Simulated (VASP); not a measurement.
**A VASP study of BaTi2As2O (PBEsol): structure first, properties next**

Aim: relax BaTi2As2O, then compute properties on the relaxed cell. The steps: relaxing cell and atoms (PBEsol), second relaxation, single point with fields (PBEsol), band structure (PBEsol), density of states (PBEsol), volume scan with PBEsol, fit for PBEsol and optical spectrum (PBEsol). The start is a computed cell from the Materials Project.

Calculated with VASP 6.6.1; PBEsol, no spin polarisation; plane waves and PAW (Ba_sv, Ti_sv, As, O).

## Step 1: The starting structure

Before any relaxation, the start is as follows. The structure is tetragonal, space group P4/mmm (No. 123). The conventional cell has a = 4.065 Å, b = 4.065 Å, c = 7.367 Å, α = 90.00°, β = 90.00°, γ = 90.00°. Nearest to Ba lie 8 As at 3.44 Å and 2 O at 3.68 Å. Ti has 2 O at 2.03 Å and 4 As at 2.71 Å nearest. As has 4 Ti at 2.71 Å and 4 O at 3.39 Å and 4 Ba at 3.44 Å nearest. O has 4 Ti at 2.03 Å and 8 As at 3.39 Å and 2 Ba at 3.68 Å nearest. Farther neighbours and most contacts between anions are not listed.

Structure file:

```xyz
6
Lattice="4.0650 0.0000 0.0000 0.0000 4.0650 0.0000 0.0000 0.0000 7.3674" Properties=species:S:1:pos:R:3 pbc="T T T"
Ba    2.0325    2.0325    3.6837
Ti    0.0000    2.0325    0.0000
Ti    2.0325    0.0000    0.0000
As    0.0000    0.0000    1.7903
As    0.0000    0.0000    5.5771
O     2.0325    2.0325    0.0000
```

## Step 2: Relaxing cell and atoms (PBEsol)

The start need not lie at this functional's minimum. ISIF = 3 frees volume, shape and positions, and EDIFFG sets the threshold on forces and stress at which the search stops. PBEsol restores the gradient expansion of exchange and is tuned for the cells of solids.

Contents of INCAR:

```
SYSTEM = BaTi2As2O
PREC = Accurate
ENCUT = 520
EDIFF = 1E-06
NELM = 100
ISMEAR = 0
SIGMA = 0.05
LREAL = .FALSE.
ALGO = Normal
GGA = PS
NBANDS = 31
LASPH = .TRUE.
LORBIT = 11
LWAVE = .FALSE.
LCHARG = .FALSE.
KPAR = 4
IBRION = 2
NSW = 60
ISIF = 3
EDIFFG = -0.01
```

Contents of POSCAR:

```
BaTi2As2O
1.0
    4.0649710000      0.0000000000      0.0000000000
    0.0000000000      4.0649710000      0.0000000000
    0.0000000000      0.0000000000      7.3673930000
Ba Ti As O
1 2 2 1
Direct
    0.5000000000      0.5000000000      0.5000000000
    0.0000000000      0.5000000000      0.0000000000
    0.5000000000      0.0000000000      0.0000000000
    0.0000000000      0.0000000000      0.2430050000
    0.0000000000      0.0000000000      0.7569950000
    0.5000000000      0.5000000000      0.0000000000
```

Contents of KPOINTS:

```
Automatic mesh
0
Gamma
6 6 3
0 0 0
```

The projector-augmented-wave data sets are Ba_sv, Ti_sv, As and O (PBE family, release 64).

Run with:

```sh
> mpirun -np 4 vasp_std
```

The log of the run:

```text
[banner, memory and clock lines left out]
running    4 mpi-ranks, on    1 nodes
 distrk:  each k-point on    1 cores,    4 groups
 distr:  one band on    1 cores,    1 groups

 POSCAR found type information on POSCAR BaTiAsO
 POSCAR found :  4 types and       6 ions
|                                                                             |
|               ----> ADVICE to this user running VASP <----                  |
|                                                                             |
|     You enforced a specific xc type in the INCAR file but a different       |
|     [... a line on the potential file left out ...]
|     I HOPE YOU KNOW WHAT YOU ARE DOING!                                     |
|                                                                             |

 LDA part: xc-table for (Slater+PW92), standard interpolation
 POSCAR, INCAR and KPOINTS ok, starting setup
 FFT: planning ... GRIDC
 FFT: planning ... GRID_SOFT
 FFT: planning ... GRID
 WAVECAR not read
 entering main loop
       N       E                     dE             d eps       ncg     rms          rms(c)
DAV:   1     0.582009282860E+03    0.58201E+03   -0.23977E+04  1248   0.165E+03
DAV:   2     0.373925711546E+02   -0.54462E+03   -0.52862E+03  1311   0.475E+02
DAV:   3    -0.441382851150E+02   -0.81531E+02   -0.79707E+02  2018   0.163E+02
DAV:   4    -0.506112975392E+02   -0.64730E+01   -0.64167E+01  1904   0.396E+01
DAV:   5    -0.509571657041E+02   -0.34587E+00   -0.34575E+00  1755   0.780E+00    0.197E+01
DAV:   6    -0.456986928319E+02    0.52585E+01   -0.63933E+01  1745   0.529E+01    0.107E+01
DAV:   7    -0.443407045478E+02    0.13580E+01   -0.19358E+01  1742   0.284E+01    0.595E+00
DAV:   8    -0.440613647517E+02    0.27934E+00   -0.17362E+00  1651   0.865E+00    0.207E+00
DAV:   9    -0.440703948723E+02   -0.90301E-02   -0.57262E-01  1985   0.411E+00    0.147E+00
DAV:  10    -0.440490752316E+02    0.21320E-01   -0.17882E-01  1812   0.299E+00    0.440E-01
DAV:  11    -0.440507078612E+02   -0.16326E-02   -0.80279E-03  1570   0.600E-01    0.128E-01
DAV:  12    -0.440504544137E+02    0.25345E-03   -0.81653E-04  1746   0.200E-01    0.437E-02
DAV:  13    -0.440504772958E+02   -0.22882E-04   -0.25605E-04  1926   0.102E-01    0.158E-02
DAV:  14    -0.440504782601E+02   -0.96436E-06   -0.34440E-05  1748   0.338E-02    0.361E-03
DAV:  15    -0.440504779405E+02    0.31960E-06   -0.11158E-06  1035   0.773E-03
   1 F= -.44050478E+02 E0= -.44049328E+02  d E =-.440505E+02
 curvature:   0.00 expect dE= 0.000E+00 dE for cont linesearch  0.000E+00
 trial: gam= 0.00000 g(F)=  0.564E-02 g(S)=  0.223E+00 ort = 0.000E+00 (trialstep = 0.100E+01)
 search vector abs. value=  0.228E+00
 bond charge predicted
       N       E                     dE             d eps       ncg     rms          rms(c)
DAV:   1    -0.462873759286E+02   -0.22369E+01   -0.57079E+01  1622   0.703E+01    0.122E+01
DAV:   2    -0.447228794661E+02    0.15645E+01   -0.15219E+01  1842   0.303E+01    0.440E+00
DAV:   3    -0.441826650217E+02    0.54021E+00   -0.36632E+00  1795   0.123E+01    0.314E+00
DAV:   4    -0.440179553775E+02    0.16471E+00   -0.87682E-01  1798   0.734E+00    0.702E-01
DAV:   5    -0.440400164438E+02   -0.22061E-01   -0.20288E-01  1893   0.183E+00    0.750E-01
DAV:   6    -0.440494286138E+02   -0.94122E-02   -0.74999E-03  1735   0.540E-01    0.441E-01
DAV:   7    -0.440614038229E+02   -0.11975E-01   -0.26728E-02  2064   0.670E-01    0.892E-02
DAV:   8    -0.440618615355E+02   -0.45771E-03   -0.19773E-03  1666   0.201E-01    0.866E-02
DAV:   9    -0.440619656338E+02   -0.10410E-03   -0.34338E-04  1808   0.114E-01    0.366E-02
DAV:  10    -0.440620043094E+02   -0.38676E-04   -0.54295E-05  1689   0.470E-02    0.113E-02
DAV:  11    -0.440620057267E+02   -0.14173E-05   -0.19142E-05  1912   0.279E-02    0.237E-03
DAV:  12    -0.440620056942E+02    0.32524E-07   -0.60825E-07   916   0.464E-03
   2 F= -.44062006E+02 E0= -.44060554E+02  d E =-.115278E-01
[...]
3 F= -.44113038E+02 E0= -.44111789E+02  d E =-.625599E-01
[...]
4 F= -.44113024E+02 E0= -.44111772E+02  d E =-.625460E-01
[...]
5 F= -.44113321E+02 E0= -.44112043E+02  d E =-.296737E-03
[...]
6 F= -.44113556E+02 E0= -.44112223E+02  d E =-.531917E-03
[...]
7 F= -.44113580E+02 E0= -.44112266E+02  d E =-.242736E-04
 trial-energy change:   -0.000024  1 .order   -0.000027   -0.000146    0.000092
 step:   0.7769(harm=  0.7769)  dis= 0.00105  next Energy=   -44.113601 (dE=-0.447E-04)
 bond charge predicted
       N       E                     dE             d eps       ncg     rms          rms(c)
DAV:   1    -0.441137057109E+02   -0.12557E-03   -0.32285E-03  1572   0.507E-01    0.850E-02
DAV:   2    -0.441136274240E+02    0.78287E-04   -0.71272E-04  1778   0.216E-01    0.274E-02
DAV:   3    -0.441136017221E+02    0.25702E-04   -0.15450E-04  1802   0.747E-02    0.185E-02
DAV:   4    -0.441135964932E+02    0.52289E-05   -0.31474E-05  1730   0.420E-02    0.408E-03
DAV:   5    -0.441135978315E+02   -0.13384E-05   -0.83332E-06  1672   0.118E-02    0.459E-03
DAV:   6    -0.441135984947E+02   -0.66319E-06   -0.29769E-07   648   0.355E-03
   8 F= -.44113598E+02 E0= -.44112278E+02  d E =-.426604E-04
 curvature:  -0.41 expect dE=-0.151E-04 dE for cont linesearch -0.750E-06
 trial: gam= 0.47283 g(F)=  0.385E-05 g(S)=  0.333E-04 ort =-0.149E-04 (trialstep = 0.117E+01)
 search vector abs. value=  0.499E-04
 reached required accuracy - stopping structural energy minimisation
```

Wall time 2.2 min (4 MPI ranks of AMD EPYC 7R43, shared host); peak memory 1 GiB.

Lines that name or quote the potential files are left out of all logs, and their timing lines are given in words.

Parts of OUTCAR (step 2):

```text
ion  position               nearest neighbor table
   1  0.500  0.500  0.500-   4 3.44   5 3.44   4 3.44   5 3.44   4 3.44   5 3.44   4 3.44   5 3.44

  LATTYP: Found a simple tetragonal cell.
 ALAT       =     4.0649710000
 C/A-ratio  =     1.8124097318

 Subroutine GETGRP returns: Found 16 space group operations
 (whereof 16 operations were pure point group operations)

The static configuration has the point symmetry D_4h.

 Found     20 irreducible k-points:

   k-points           NKPTS =     20   k-points in BZ     NKDIM =     20   number of bands    NBANDS=     31

   dimension x,y,z NGX =    30 NGY =   30 NGZ =   56
   dimension x,y,z NGXF=    60 NGYF=   60 NGZF=  112

   ENCUT  =  520.0 eV  38.22 Ry    6.18 a.u.   7.56  7.56 13.70*2*pi/ulx,y,z

   NELECT =      50.0000    total number of electrons

 k-points in reciprocal lattice and weights: Automatic mesh
   0.00000000  0.00000000  0.00000000       0.009
   0.16666667  0.00000000  0.00000000       0.037
   0.33333333  0.00000000  0.00000000       0.037
   0.50000000  0.00000000  0.00000000       0.019
   0.16666667  0.16666667  0.00000000       0.037
   0.33333333  0.16666667  0.00000000       0.074
   0.50000000  0.16666667  0.00000000       0.037
   0.33333333  0.33333333  0.00000000       0.037
   0.50000000  0.33333333  0.00000000       0.037
[...]
0.50000000  0.33333333  0.33333333       0.074
   0.50000000  0.50000000  0.33333333       0.019

 average (electrostatic) potential at core
       1 -34.0953       2 -75.2291       3 -75.2291       4 -47.8095       5 -47.8095
       6 -71.1313

 E-fermi :   6.0027

 k-point     1 :       0.0000    0.0000    0.0000
  band No.  band energies     occupation
    ...
     22       4.2587      2.00000
     23       4.9572      2.00000
     24       5.4013      2.00000
     25       5.4013      2.00000
     26       5.7424      2.00000
     27       6.3004      0.00000
     28       7.0761      0.00000
     29       7.0761      0.00000
     30       7.4287      0.00000
     31       8.1918      0.00000

 k-point     2 :       0.1667    0.0000    0.0000
  band No.  band energies     occupation
    ...
     22       3.8242      2.00000
     23       4.2633      2.00000
     24       5.2564      2.00000
     25       5.6137      2.00000
     26       5.8080      2.00000
     27       6.6711      0.00000
     28       6.8716      0.00000
     29       7.2388      0.00000
     30       7.5553      0.00000
     31       8.2349      0.00000

 k-point     3 :       0.3333    0.0000    0.0000
  band No.  band energies     occupation
    ...
     21       3.7168      2.00000
     22       3.9334      2.00000
     23       4.1858      2.00000
     24       4.9934      2.00000
     25       5.7505      2.00000
     26       6.2141      0.00000
     27       6.3760      0.00000
     28       6.9546      0.00000
     29       7.2599      0.00000
     30       7.6191      0.00000
    ...

  Total       -0.0445195     -0.0445195     -0.0131929      0.0000000     -0.0000000      0.0000000
  in kB       -0.6104883     -0.6104883     -0.1809121      0.0000000     -0.0000000      0.0000000
  external PRESSURE =      -0.4672962 kB  Pullay stress =       0.0000000 kB

  energy-cutoff  :      520.00
  volume of cell :      116.84
      direct lattice vectors                 reciprocal lattice vectors
     4.008676530  0.000000000 -0.000000000     0.249458891  0.000000000  0.000000000
    -0.000000000  4.008676530 -0.000000000    -0.000000000  0.249458891 -0.000000000
    -0.000000000  0.000000000  7.270784201     0.000000000  0.000000000  0.137536746

 POSITION                                       TOTAL-FORCE (eV/Angst)
 -----------------------------------------------------------------------------------
      2.00434      2.00434      3.63539         0.000000     -0.000000      0.000000
     -0.00000      2.00434      7.27078        -0.000000      0.000000      0.000000
      2.00434      0.00000      7.27078        -0.000000      0.000000      0.000000
     -0.00000      0.00000      1.76678        -0.000000      0.000000      0.006321
     -0.00000      0.00000      5.50400         0.000000     -0.000000     -0.006321
      2.00434      2.00434      7.27078        -0.000000      0.000000      0.000000
 -----------------------------------------------------------------------------------
    total drift:                                0.000000     -0.000000      0.000000

  FREE ENERGIE OF THE ION-ELECTRON SYSTEM (eV)
  ---------------------------------------------------
  free  energy   TOTEN  =       -44.1135984947 eV

  energy  without entropy=      -44.1109569064  energy(sigma->0) =      -44.11227770

 reached required accuracy - stopping structural energy minimisation

 total charge
# of ion       s       p       d       tot
------------------------------------------
    1        2.007   5.578   0.338   7.922
    2        2.185   6.174   1.955  10.313
    3        2.185   6.174   1.955  10.313
    4        1.215   1.613   0.025   2.852
    5        1.215   1.613   0.025   2.852
    6        1.560   3.489   0.000   5.049
--------------------------------------------------
tot         10.365  24.641   4.297  39.303

[... 3 further parts left out ...]
```

CONTCAR:

```
BaTi2As2O
   1.00000000000000
     4.0086765299276621    0.0000000000000000   -0.0000000000000000
    -0.0000000000000000    4.0086765299276621   -0.0000000000000000
    -0.0000000000000000    0.0000000000000000    7.2707842006113665
  Ba              Ti              As              O
     1     2     2     1
Direct
     0.5000000000000000    0.5000000000000000    0.5000000000000000
     0.0000000000000000    0.5000000000000000    1.0000000000000000
     0.5000000000000000    0.0000000000000000    1.0000000000000000
     0.0000000000000000    0.0000000000000000    0.2429978269729167
     0.0000000000000000    0.0000000000000000    0.7570021730270833
     0.5000000000000000    0.5000000000000000    1.0000000000000000
```

This run has no spin polarisation, although Ti can carry a moment. The k-mesh is coarse for a metal. Harder data sets than Ba_sv exist (the GW ones), and pressures, volumes and forces can shift noticeably with them. The PAW data sets were made with PBE, which is usual practice but a small mismatch for other functionals. The run keeps the 16 symmetry operations of its start, so it cannot find a distortion of lower symmetry.

The steps of the relaxation:

```tsv
step	energy less that of the first step (eV)	largest force (eV/Å)	pressure (GPa)	volume (Å³)
1	0.0000	0.2418	-3.93	121.74
2	-0.0115	0.3165	3.98	113.17
3	-0.0626	0.0373	-0.05	117.12
4	-0.0625	0.0430	0.02	117.02
5	-0.0628	0.0366	0.04	116.93
6	-0.0631	0.0239	0.06	116.75
7	-0.0631	0.0049	-0.08	116.90
8	-0.0631	0.0063	-0.05	116.84
```

```tsv
conventional cell, symmetrised	before	after	change
a (Å)	4.065	4.009	-1.4 %
b (Å)	4.065	4.009	-1.4 %
c (Å)	7.367	7.271	-1.3 %
volume (Å³/atom)	20.29	19.47	-4.0 %
```

Final coordinates:

```
Ba Ti As O
1.0
     4.00868    0.00000    0.00000
     0.00000    4.00868    0.00000
     0.00000    0.00000    7.27078
Ba Ti As O
1 2 2 1
Direct
  0.50000 0.50000 0.50000
  0.00000 0.50000 0.00000
  0.50000 0.00000 0.00000
  0.00000 0.00000 0.24300
  0.00000 0.00000 0.75700
  0.50000 0.50000 0.00000
```

Numbers from this step:

* electrons: 50
* bands: 31
* irreducible k-points: 20
* symmetry operations: 16
* free energy (TOTEN): -44.11 eV
* energy at zero smearing: -44.11 eV
* Fermi energy: 6.003 eV
* pressure: -0.04673 GPa
* metallic: yes
* SCF cycles over all ionic steps: 76

It ends with a largest force of 0.006 eV/Å and a pressure of -0.05 GPa.

(Part 1 of 5 ends here.)

[Lines on the potential files, build, host, timing and source positions are cut from VASP's logs without a mark.]

[Logs are printed without paths, hosts, clocks, repeated set-up lines and the standing remarks that a program may print on its own settings, such as how far it seeks lower states.]

[Hosts, paths, dates, database ids (printed as entryN), source tags and the programs' standing remarks are cut or masked in the printed files.]

[A measured line is paired with the nearest computed mode of its activity, which favours agreement.]

[In band tables of VASP the shares of atoms and orbitals are scaled to a sum of 1 inside the atoms' spheres.]
